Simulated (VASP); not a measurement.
Method: PBE GGA, VASP's PBE PAW potentials (set 64) (plane waves; VASP).

A VASP calculation is set up with these files.

INCAR:
```
# general
SYSTEM   =  MgSe
PREC     =  Accurate
ENCUT    =  400
LREAL    =  .FALSE.
LASPH    =  .TRUE.
NBANDS   =  16

# electronic loop
EDIFF    =  1E-6
NELM     =  100
ALGO     =  Normal
LMAXMIX  =  4

# smearing
ISMEAR   =  0
SIGMA    =  0.05

# functional
GGA      =  PE

# ions
ISIF     =  2

# output
LWAVE    =  .FALSE.
LCHARG   =  .FALSE.
```

### POSCAR
```
MgSe
1.0
  4.2214700000   0.0000000000   0.0000000000
 -2.1107350000   3.6559000000   0.0000000000
  0.0000000000   0.0000000000   6.8167200000
Mg Se
2 2
Direct
  0.6666670000   0.3333330000   0.4983100000
  0.3333330000   0.6666670000   0.9983100000
  0.6666670000   0.3333330000   0.8766900000
  0.3333330000   0.6666670000   0.3766900000
```

**KPOINTS**
```
Automatic mesh
0
Gamma
6 6 3
0 0 0
```

POTCAR, in this order: Mg Se (PBE.64 set). Program: vasp_std.

Output of the run:

OSZICAR:
```
       N       E                     dE             d eps       ncg     rms          rms(c)
DAV:   1     0.554382946243E+02    0.55438E+02   -0.49545E+03   448   0.644E+02
DAV:   2    -0.109363596696E+02   -0.66375E+02   -0.60296E+02   672   0.122E+02
DAV:   3    -0.157017621813E+02   -0.47654E+01   -0.47497E+01   592   0.358E+01
DAV:   4    -0.157432762796E+02   -0.41514E-01   -0.41507E-01   544   0.412E+00
DAV:   5    -0.157436505204E+02   -0.37424E-03   -0.37424E-03   584   0.400E-01    0.424E+00
DAV:   6    -0.151049643589E+02    0.63869E+00   -0.82861E-01   496   0.399E+00    0.261E+00
DAV:   7    -0.150382725445E+02    0.66692E-01   -0.36328E-01   568   0.264E+00    0.140E+00
DAV:   8    -0.150501770490E+02   -0.11905E-01   -0.18455E-02   480   0.809E-01    0.439E-01
DAV:   9    -0.150497504611E+02    0.42659E-03   -0.48644E-04   592   0.132E-01    0.242E-01
DAV:  10    -0.150501035599E+02   -0.35310E-03   -0.14438E-03   512   0.165E-01    0.589E-02
DAV:  11    -0.150501035563E+02    0.36391E-08   -0.12565E-04   512   0.545E-02    0.388E-02
DAV:  12    -0.150501082314E+02   -0.46751E-05   -0.33785E-05   544   0.268E-02    0.871E-03
DAV:  13    -0.150501083697E+02   -0.13834E-06   -0.86398E-07   576   0.460E-03
   1 F= -.15050108E+02 E0= -.15050108E+02  d E =-.852778E-13
```

### OUTCAR
```
------------------------ aborting loop because EDIFF is reached ----------------------------------------
  FORCE on cell =-STRESS in cart. coord.  units (eV):
  Direction    XX          YY          ZZ          XY          YZ          ZX
  --------------------------------------------------------------------------------------
  Total        0.7096095      0.7096094      0.6935044      0.0000000      0.0000000      0.0000000
  in kB       10.8067850     10.8067835     10.5615181      0.0000000      0.0000000      0.0000000
  external PRESSURE =      10.7250289 kB  Pullay stress =       0.0000000 kB
  volume of cell :      105.20
      direct lattice vectors                 reciprocal lattice vectors
     4.221470000  0.000000000  0.000000000     0.236884308  0.136765229  0.000000000
    -2.110735000  3.655900000  0.000000000     0.000000000  0.273530458  0.000000000
     0.000000000  0.000000000  6.816720000     0.000000000  0.000000000  0.146698119
 POSITION                                       TOTAL-FORCE (eV/Angst)
 -----------------------------------------------------------------------------------
      2.11074      1.21863      3.39684        -0.000000      0.000000     -0.009955
     -0.00000      2.43727      6.80520        -0.000000     -0.000000     -0.009955
      2.11074      1.21863      5.97615         0.000000      0.000000      0.009955
     -0.00000      2.43727      2.56779        -0.000000      0.000000      0.009955
 -----------------------------------------------------------------------------------
    total drift:                               -0.000749      0.000432      0.000070
  FREE ENERGIE OF THE ION-ELECTRON SYSTEM (eV)
  ---------------------------------------------------
  free  energy   TOTEN  =       -15.0501083697 eV

  energy  without entropy=      -15.0501083697  energy(sigma->0) =      -15.05010837
```
(Selected blocks of OUTCAR.)

The structure comes from a computed database's MgSe entry (P6_3mc); how it stands against other phases isn't given here. The cell was not relaxed at this level. The run is one of a series of settings (NBANDS = 16 against the base run), some of them coarse on purpose.
